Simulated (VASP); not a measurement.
# Settings for BHO₂: dipole of a molecule

BHO₂, molecule in box, 4 atoms in the cell. RPBE; PAW potentials O, B, H (PBE set). VASP 6.6.1.

Wanted: dipole moment within 0.02 D; HOMO under the vacuum level within 0.05 eV; forces within 0.02 eV/Å.

Starting geometry: molecule relaxed first with the same functional.

POSCAR of the starting run:
```
BHO2
1.0
   12.7600000000      0.0000000000      0.0000000000
    0.0000000000     12.7600000000      0.0000000000
    0.0000000000      0.0000000000     12.7600000000
O B H
2 1 1
Direct
    0.3918643836      0.5349168465      0.5483731790
    0.5800474816      0.4693834594      0.5221720442
    0.4815524303      0.5038946328      0.5325174093
    0.6081356164      0.4650831535      0.4516268210
```

The series start from vacuum between images (Å): 10; correction: IDIPOL 4 with LDIPOL; Cutoff ENCUT (eV): 525; SCF threshold EDIFF (eV): 1e-6; LREAL: .FALSE.; program: vasp_gam. Each series keeps the choices made before it, and each single choice may use up half of a tolerance.

## Vacuum between images (Å)

| Vacuum between images (Å) | Dipole moment (D) | HOMO under the vacuum level (eV) | Forces, largest deviation (eV/Å) | SCF iterations | Time (s) |
|---|---|---|---|---|---|
| 6 | 3.779 | 7.737 | 0.008 | 22 | 11 |
| 8 | 3.783 | 7.742 | 0.002 | 23 | 18 |
| 10 | 3.784 | 7.744 | 0.001 | 25 | 38 |
| 15 (reference) | 3.784 | 7.745 | 0.000 | 25 | 116 |

## Correction

| Correction | Dipole moment (D) | HOMO under the vacuum level (eV) | Forces, largest deviation (eV/Å) | SCF iterations | Time (s) |
|---|---|---|---|---|---|
| IDIPOL 4 with LDIPOL | 3.779 | 7.737 | 0.000 | 22 | 11 |
| IDIPOL 4 alone | 3.882 | 7.784 | 0.110 | 21 | 10 |
| IDIPOL 4, no DIPOL | no result | no result | no result | 120 | 50 |

## Cutoff ENCUT (eV)

| Cutoff ENCUT (eV) | Dipole moment (D) | HOMO under the vacuum level (eV) | Forces, largest deviation (eV/Å) | SCF iterations | Time (s) |
|---|---|---|---|---|---|
| 400 | 3.784 | 7.744 | 0.044 | 22 | 6.8 |
| 460 | 3.780 | 7.737 | 0.026 | 22 | 8.0 |
| 525 | 3.779 | 7.737 | 0.020 | 22 | 11 |
| 725 (reference) | 3.780 | 7.739 | 0.000 | 22 | 16 |

## SCF threshold EDIFF (eV)

| SCF threshold EDIFF (eV) | Dipole moment (D) | HOMO under the vacuum level (eV) | Forces, largest deviation (eV/Å) | SCF iterations | Time (s) |
|---|---|---|---|---|---|
| 0.0001 | 3.781 | 7.739 | 0.000 | 18 | 16 |
| 1e-5 | 3.781 | 7.739 | 0.000 | 19 | 18 |
| 1e-6 | 3.780 | 7.739 | 0.000 | 22 | 16 |
| 1e-7 (reference) | 3.780 | 7.739 | 0.000 | 24 | 22 |

## LREAL

| LREAL | Dipole moment (D) | HOMO under the vacuum level (eV) | Forces, largest deviation (eV/Å) | SCF iterations | Time (s) |
|---|---|---|---|---|---|
| .FALSE. | 3.781 | 7.739 | 0.000 | 18 | 16 |
| Auto | 3.781 | 7.739 | 0.002 | 18 | 18 |

## Program

| Program | Dipole moment (D) | HOMO under the vacuum level (eV) | Forces, largest deviation (eV/Å) | SCF iterations | Time (s) |
|---|---|---|---|---|---|
| vasp_gam | 3.781 | 7.739 | 0.000 | 18 | 16 |
| vasp_std | 3.781 | 7.739 | 0.001 | 18 | 16 |

## Question

The rows run from the loosest to the tightest (no order: correction, LREAL, program). For each series: choose the loosest value from which every tighter one stays within half of the tolerance; where there is no order, keep the first row unless others stay within half of the tolerance and take at least 30 % less time, and then take the fastest.

## Answer

- vacuum between images (Å): 6
- correction: IDIPOL 4 with LDIPOL
- Cutoff ENCUT (eV): 725, the tightest run, since the next looser one is off by more than half of the tolerance (convergence isn't shown beyond it)
- SCF threshold EDIFF (eV): 0.0001
- LREAL: .FALSE.
- program: vasp_gam

## All choices together

| Input | Dipole moment (D) | HOMO under the vacuum level (eV) | Forces, largest deviation (eV/Å) | Time (s) |
|---|---|---|---|---|
| program defaults, 6 A between images, energy correction only (naive) | 3.892 | 7.792 | 0.166 | 3.2 |
| chosen settings | 3.781 | 7.739 | 0.008 | 16 |
| reference settings throughout | 3.785 | 7.748 | 0.000 | 202 |

The chosen settings stay within the tolerance of the reference run, but the reference itself isn't shown to be converged in: Cutoff ENCUT (eV).

## The input

INCAR:
```
SYSTEM = BHO2
ALGO = Normal
DIPOL = 0.5 0.5 0.5
EDIFF = 1E-4
ENCUT = 725
GGA = RP
IDIPOL = 4
ISMEAR = 0
ISYM = 0
LASPH = .True.
LCHARG = .False.
LDIPOL = .True.
LREAL = .False.
LVHAR = .True.
LWAVE = .False.
NELM = 120
PREC = Accurate
SIGMA = 0.01
```

KPOINTS:
```
Automatic mesh
0
Gamma
  1 1 1
  0 0 0
```

POSCAR:
```
BHO2
1.0
    8.7600000000      0.0000000000      0.0000000000
    0.0000000000      8.7600000000      0.0000000000
    0.0000000000      0.0000000000      8.7600000000
O B H
2 1 1
Direct
    0.3424873898      0.5508606120      0.5704613886
    0.6165988431      0.4554033039      0.5322962653
    0.4731288825      0.5056730040      0.5473655414
    0.6575126102      0.4491393880      0.4295386114
```

Commands:
```
cat potpaw_PBE.64/O/POTCAR potpaw_PBE.64/B/POTCAR potpaw_PBE.64/H/POTCAR > POTCAR
mpirun -np 4 vasp_gam > vasp.out
```

The chosen input took VASP 6.6.1 16 s on 4 cores (Intel Xeon Platinum 8488C (Sapphire Rapids)), a shared host.

## An input that fails: box far too small (2 A between images)

It runs to its end, but against the unchanged starting input it is off by 1.309 D in the dipole moment, 0.390 eV in the HOMO under the vacuum level, 1.063 eV/Å in the forces.

Vacuum between images (Å): 10 becomes 2.

Changes against the starting input:
```
(POSCAR)
-   12.7600000000      0.0000000000      0.0000000000
-    0.0000000000     12.7600000000      0.0000000000
-    0.0000000000      0.0000000000     12.7600000000
+    4.7600000000      0.0000000000      0.0000000000
+    0.0000000000      4.7600000000      0.0000000000
+    0.0000000000      0.0000000000      4.7600000000
-    0.3918643836      0.5349168465      0.5483731790
-    0.5800474816      0.4693834594      0.5221720442
-    0.4815524303      0.5038946328      0.5325174093
-    0.6081356164      0.4650831535      0.4516268210
+    0.2101238518      0.5936006221      0.6296726395
+    0.7145810642      0.4179270886      0.5594359841
+    0.4505481116      0.5104402342      0.5871685174
+    0.7898761482      0.4063993779      0.3703273605
```
